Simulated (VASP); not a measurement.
Input for VASP

KPOINTS:
```
Automatic mesh
0
Gamma
9 9 9
0 0 0
```

**POSCAR**
```
SrZrN2
1
    1.6755827850     0.9673980550     5.8760128391
   -1.6755827850     0.9673980550     5.8760128391
    0.0000000000    -1.9347961099     5.8760128391
Sr Zr N
1 1 2
Direct
  0.0000000000   0.0000000000   0.0000000000
  0.5000000000   0.5000000000   0.5000000000
  0.7665082163   0.7665082163   0.7665082163
  0.2334917837   0.2334917837   0.2334917837
```

INCAR:
```
ALGO = Normal
EDIFF = 1E-7
ENCUT = 520
GGA = PS
ISIF = 2
ISMEAR = -5
LASPH = .TRUE.
LCHARG = .TRUE.
LEFG = .TRUE.
LMAXMIX = 4
LORBIT = 11
LREAL = .FALSE.
LWAVE = .FALSE.
NEDOS = 601
NELM = 100
PREC = Accurate
SYSTEM = SrZrN2
```

POTCAR, in this order: Sr_sv Zr_sv N (PBE.64 set). Program: vasp_std.

Problem. Translate this PBEsol calculation to Quantum ESPRESSO's pw.x.

Solution. One equivalent input (not run):
```
&CONTROL
  calculation = 'scf'
  pseudo_dir = './pseudo'
  outdir = './out'
  tprnfor = .true.
  tstress = .true.
/
&SYSTEM
  ibrav = 0
  nat = 4
  ntyp = 3
  ecutwfc = 84
  occupations = 'tetrahedra'
  input_dft = 'pbesol'
/
&ELECTRONS
  conv_thr = 7.3e-09
  electron_maxstep = 100
/
ATOMIC_SPECIES
  Sr 87.620 Sr.upf
  Zr 91.224 Zr.upf
  N 14.007 N.upf
CELL_PARAMETERS angstrom
     1.6755828    0.9673981    5.8760128
    -1.6755828    0.9673981    5.8760128
     0.0000000   -1.9347961    5.8760128
ATOMIC_POSITIONS crystal
  Sr   0.0000000  0.0000000  0.0000000
  Zr   0.5000000  0.5000000  0.5000000
  N    0.7665082  0.7665082  0.7665082
  N    0.2334918  0.2334918  0.2334918
K_POINTS automatic
  9 9 9 0 0 0
```
What does not carry over: the potentials are each code's own (VASP's PAW set, PseudoDojo norm-conserving files in pw.x), so ENCUT and ecutwfc are chosen apart and not converted; conv_thr bounds pw.x's estimated SCF error, while EDIFF bounds the energy change between steps; the field gradients of LEFG aren't asked of the other code.

The structure comes from a computed database's SrZrN2 entry (R-3m); how it stands against other phases isn't given here. It was relaxed first.
